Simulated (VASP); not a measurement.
OSZICAR of a VASP run on CuNi:

### OSZICAR
```
...
DAV:   7    -0.356198655476E+02    0.10699E-03   -0.51376E-03  5947   0.136E+00    0.229E-01
DAV:   8    -0.356197762459E+02    0.89302E-04   -0.31719E-03  5883   0.101E+00    0.241E-01
DAV:   9    -0.356197365697E+02    0.39676E-04   -0.70205E-04  5731   0.786E-01    0.124E-01
DAV:  10    -0.356195500892E+02    0.18648E-03   -0.12172E-03  4735   0.924E-01    0.303E-02
DAV:  11    -0.356195378189E+02    0.12270E-04   -0.11310E-04  2804   0.269E-01    0.188E-02
DAV:  12    -0.356195294173E+02    0.84016E-05   -0.31792E-05  2208   0.131E-01
  13 F= -.35619529E+02 E0= -.35620259E+02  d E =-.409483E-02  mag=     2.4047
       N       E                     dE             d eps       ncg     rms          rms(c)
DAV:   1    -0.356198412873E+02   -0.30347E-03   -0.55761E-01  3333   0.338E+00    0.134E-01
DAV:   2    -0.356305675858E+02   -0.10726E-01   -0.85194E-02  5752   0.269E+00    0.222E+00
DAV:   3    -0.356222803793E+02    0.82872E-02   -0.11051E-01  4804   0.302E+00    0.602E-01
DAV:   4    -0.356215198454E+02    0.76053E-03   -0.30536E-02  6043   0.300E+00    0.347E-01
DAV:   5    -0.356209725833E+02    0.54726E-03   -0.89046E-03  5705   0.177E+00    0.275E-01
DAV:   6    -0.356206812942E+02    0.29129E-03   -0.24651E-03  5158   0.915E-01    0.852E-02
DAV:   7    -0.356206968034E+02   -0.15509E-04   -0.76648E-04  5068   0.527E-01    0.106E-01
DAV:   8    -0.356206895095E+02    0.72939E-05   -0.24824E-04  4319   0.291E-01    0.486E-02
DAV:   9    -0.356207015852E+02   -0.12076E-04   -0.34031E-04  3701   0.531E-01    0.284E-02
DAV:  10    -0.356207062943E+02   -0.47090E-05   -0.70755E-05  2469   0.308E-01
  14 F= -.35620706E+02 E0= -.35621390E+02  d E =-.117688E-02  mag=     2.4057
       N       E                     dE             d eps       ncg     rms          rms(c)
DAV:   1    -0.356155641020E+02    0.51375E-02   -0.50199E+00  3315   0.102E+01    0.434E-01
DAV:   2    -0.357328460466E+02   -0.11728E+00   -0.88998E-01  5576   0.908E+00    0.677E+00
DAV:   3    -0.356424094398E+02    0.90437E-01   -0.10277E+00  4897   0.108E+01    0.203E+00
DAV:   4    -0.356311494924E+02    0.11260E-01   -0.30153E-01  6003   0.964E+00    0.993E-01
DAV:   5    -0.356289282340E+02    0.22213E-02   -0.10877E-01  5933   0.651E+00    0.107E+00
DAV:   6    -0.356234802553E+02    0.54480E-02   -0.51444E-02  5796   0.409E+00    0.352E-01
DAV:   7    -0.356232583993E+02    0.22186E-03   -0.67881E-03  5503   0.145E+00    0.293E-01
DAV:   8    -0.356230621068E+02    0.19629E-03   -0.21291E-03  5151   0.887E-01    0.132E-01
DAV:   9    -0.356231700896E+02   -0.10798E-03   -0.38187E-03  5704   0.152E+00    0.164E-01
DAV:  10    -0.356229651915E+02    0.20490E-03   -0.11824E-03  5867   0.115E+00    0.127E-01
DAV:  11    -0.356229374920E+02    0.27700E-04   -0.24053E-04  4856   0.475E-01    0.564E-02
DAV:  12    -0.356229262016E+02    0.11290E-04   -0.16484E-04  2298   0.244E-01    0.390E-02
DAV:  13    -0.356229262938E+02   -0.92179E-07   -0.43633E-05  2045   0.104E-01
  15 F= -.35622926E+02 E0= -.35623478E+02  d E =-.339688E-02  mag=     2.4022
       N       E                     dE             d eps       ncg     rms          rms(c)
DAV:   1    -0.355909875248E+02    0.31939E-01   -0.20222E+01  3327   0.207E+01    0.869E-01
DAV:   2    -0.359889859383E+02   -0.39800E+00   -0.29790E+00  5582   0.184E+01    0.110E+01
DAV:   3    -0.357125785004E+02    0.27641E+00   -0.31664E+00  4655   0.203E+01    0.400E+00
DAV:   4    -0.356565963582E+02    0.55982E-01   -0.11115E+00  6063   0.190E+01    0.196E+00
DAV:   5    -0.356444005557E+02    0.12196E-01   -0.42042E-01  5821   0.126E+01    0.220E+00
DAV:   6    -0.356262592965E+02    0.18141E-01   -0.20740E-01  5805   0.789E+00    0.797E-01
DAV:   7    -0.356242859948E+02    0.19733E-02   -0.28429E-02  5494   0.310E+00    0.666E-01
DAV:   8    -0.356232467701E+02    0.10392E-02   -0.93209E-03  4978   0.180E+00    0.334E-01
DAV:   9    -0.356236961264E+02   -0.44936E-03   -0.16695E-02  5970   0.325E+00    0.380E-01
DAV:  10    -0.356222840600E+02    0.14121E-02   -0.66420E-03  6214   0.247E+00    0.226E-01
DAV:  11    -0.356222145488E+02    0.69511E-04   -0.97196E-04  5541   0.980E-01    0.161E-01
DAV:  12    -0.356222106609E+02    0.38879E-05   -0.38691E-04  5490   0.470E-01    0.104E-01
DAV:  13    -0.356222429307E+02   -0.32270E-04   -0.34114E-04  3577   0.322E-01    0.355E-02
DAV:  14    -0.356222820790E+02   -0.39148E-04   -0.56142E-05  2347   0.120E-01    0.545E-02
DAV:  15    -0.356222934704E+02   -0.11391E-04   -0.85869E-05  2006   0.134E-01    0.233E-02
DAV:  16    -0.356223378862E+02   -0.44416E-04   -0.11442E-05  2067   0.671E-02    0.189E-02
DAV:  17    -0.356223831817E+02   -0.45296E-04   -0.17029E-05  2071   0.669E-02    0.227E-02
DAV:  18    -0.356224433644E+02   -0.60183E-04   -0.95624E-06  2004   0.708E-02    0.221E-02
DAV:  19    -0.356225020961E+02   -0.58732E-04   -0.11042E-05  2008   0.463E-02    0.951E-03
DAV:  20    -0.356226156380E+02   -0.11354E-03   -0.12125E-05  2125   0.605E-02    0.152E-02
DAV:  21    -0.356227017620E+02   -0.86124E-04   -0.94613E-06  2102   0.332E-02    0.133E-02
DAV:  22    -0.356227581425E+02   -0.56380E-04   -0.83277E-06  2104   0.459E-02    0.180E-02
DAV:  23    -0.356227855457E+02   -0.27403E-04   -0.28546E-06  1960   0.172E-02    0.107E-02
DAV:  24    -0.356227951682E+02   -0.96224E-05   -0.86134E-07  1776   0.951E-03
  16 F= -.35622795E+02 E0= -.35623073E+02  d E =-.326575E-02  mag=     2.3766
       N       E                     dE             d eps       ncg     rms          rms(c)
DAV:   1    -0.356164309662E+02    0.63546E-02   -0.48446E+00  3330   0.100E+01    0.399E-01
DAV:   2    -0.357055491237E+02   -0.89118E-01   -0.60596E-01  5352   0.739E+00    0.564E+00
DAV:   3    -0.356387417875E+02    0.66807E-01   -0.75034E-01  4805   0.864E+00    0.190E+00
DAV:   4    -0.356294730562E+02    0.92687E-02   -0.19727E-01  5931   0.815E+00    0.932E-01
DAV:   5    -0.356252493764E+02    0.42237E-02   -0.51645E-02  5861   0.410E+00    0.714E-01
DAV:   6    -0.356236802042E+02    0.15692E-02   -0.98647E-03  4700   0.144E+00    0.172E-01
DAV:   7    -0.356239363346E+02   -0.25613E-03   -0.15778E-03  5636   0.534E-01    0.295E-01
DAV:   8    -0.356238222138E+02    0.11412E-03   -0.54986E-03  5080   0.137E+00    0.235E-01
DAV:   9    -0.356235591544E+02    0.26306E-03   -0.27341E-03  5517   0.120E+00    0.575E-02
DAV:  10    -0.356235867197E+02   -0.27565E-04   -0.11473E-03  4809   0.968E-01    0.839E-02
DAV:  11    -0.356235100514E+02    0.76668E-04   -0.55318E-04  2783   0.545E-01    0.213E-02
DAV:  12    -0.356235053818E+02    0.46697E-05   -0.82697E-05  3834   0.163E-01
  17 F= -.35623505E+02 E0= -.35623919E+02  d E =-.397596E-02  mag=     2.3795
       N       E                     dE             d eps       ncg     rms          rms(c)
DAV:   1    -0.356234175820E+02    0.92469E-04   -0.69825E-02  3357   0.120E+00    0.607E-02
DAV:   2    -0.356272476424E+02   -0.38301E-02   -0.26433E-02  5850   0.149E+00    0.128E+00
DAV:   3    -0.356236811059E+02    0.35665E-02   -0.33224E-02  5030   0.187E+00    0.248E-01
DAV:   4    -0.356236218675E+02    0.59238E-04   -0.36566E-03  4835   0.107E+00    0.125E-01
DAV:   5    -0.356235976257E+02    0.24242E-04   -0.16588E-03  4518   0.765E-01    0.126E-01
DAV:   6    -0.356235343471E+02    0.63279E-04   -0.66235E-04  3282   0.492E-01    0.412E-02
DAV:   7    -0.356235218025E+02    0.12545E-04   -0.11076E-04  2236   0.200E-01    0.288E-02
DAV:   8    -0.356235248693E+02   -0.30669E-05   -0.33134E-05  2161   0.102E-01
  18 F= -.35623525E+02 E0= -.35623952E+02  d E =-.399545E-02  mag=     2.3815
       N       E                     dE             d eps       ncg     rms          rms(c)
DAV:   1    -0.356236941300E+02   -0.17233E-03   -0.79266E-02  3333   0.130E+00    0.752E-02
DAV:   2    -0.356281607226E+02   -0.44666E-02   -0.31018E-02  5464   0.186E+00    0.135E+00
DAV:   3    -0.356243427829E+02    0.38179E-02   -0.43825E-02  5644   0.228E+00    0.451E-01
DAV:   4    -0.356237659244E+02    0.57686E-03   -0.42661E-03  5230   0.911E-01    0.790E-02
DAV:   5    -0.356238705147E+02   -0.10459E-03   -0.82782E-04  5076   0.498E-01    0.138E-01
DAV:   6    -0.356237927453E+02    0.77769E-04   -0.46372E-04  3684   0.401E-01    0.250E-02
DAV:   7    -0.356238675617E+02   -0.74816E-04   -0.51820E-04  2415   0.442E-01    0.937E-02
DAV:   8    -0.356237922434E+02    0.75318E-04   -0.42200E-04  2346   0.429E-01    0.267E-02
DAV:   9    -0.356238149053E+02   -0.22662E-04   -0.12751E-04  2389   0.314E-01    0.475E-02
DAV:  10    -0.356238007327E+02    0.14173E-04   -0.58783E-05  2082   0.208E-01    0.223E-02
DAV:  11    -0.356238053675E+02   -0.46348E-05   -0.19706E-05  2042   0.533E-02
  19 F= -.35623805E+02 E0= -.35624232E+02  d E =-.280498E-03  mag=     2.3842
       N       E                     dE             d eps       ncg     rms          rms(c)
DAV:   1    -0.356236831019E+02    0.11763E-03   -0.21141E-01  3282   0.211E+00    0.109E-01
DAV:   2    -0.356266066970E+02   -0.29236E-02   -0.19134E-02  4904   0.157E+00    0.104E+00
DAV:   3    -0.356260368927E+02    0.56980E-03   -0.44079E-02  4836   0.227E+00    0.862E-01
DAV:   4    -0.356238959584E+02    0.21409E-02   -0.17147E-02  5299   0.161E+00    0.149E-01
DAV:   5    -0.356241476859E+02   -0.25173E-03   -0.22230E-03  4883   0.798E-01    0.217E-01
DAV:   6    -0.356239635432E+02    0.18414E-03   -0.10706E-03  4218   0.609E-01    0.410E-02
DAV:   7    -0.356241151821E+02   -0.15164E-03   -0.10803E-03  3351   0.632E-01    0.131E-01
DAV:   8    -0.356239707710E+02    0.14441E-03   -0.11572E-03  2662   0.703E-01    0.348E-02
DAV:   9    -0.356239937913E+02   -0.23020E-04   -0.32360E-04  2770   0.497E-01    0.576E-02
DAV:  10    -0.356239755278E+02    0.18264E-04   -0.85455E-05  2661   0.273E-01    0.436E-02
DAV:  11    -0.356239748984E+02    0.62939E-06   -0.50568E-05  2000   0.924E-02
  20 F= -.35623975E+02 E0= -.35624403E+02  d E =-.450029E-03  mag=     2.3867
```

**Question.** Which electronic solver shows in the log?

**Answer.** It is blocked Davidson (ALGO = Normal, or the opening steps of other solvers). The INCAR had ALGO = Normal.

**Question.** How was spin treated?

**Answer.** Collinear spin (ISPIN = 2): the summary line carries one mag value, 2.39 μB in the cell.

**Question.** Can the final energy be trusted as converged?

**Answer.** The run converged. It stopped with EDIFF = 1E-5, NELM = 100, NSW = 70 and EDIFFG = -0.03 after 20 ionic steps (PBE GGA, plane waves, VASP's PBE PAW potentials (set 64)).

The cell is a stack of two materials on one in-plane lattice.
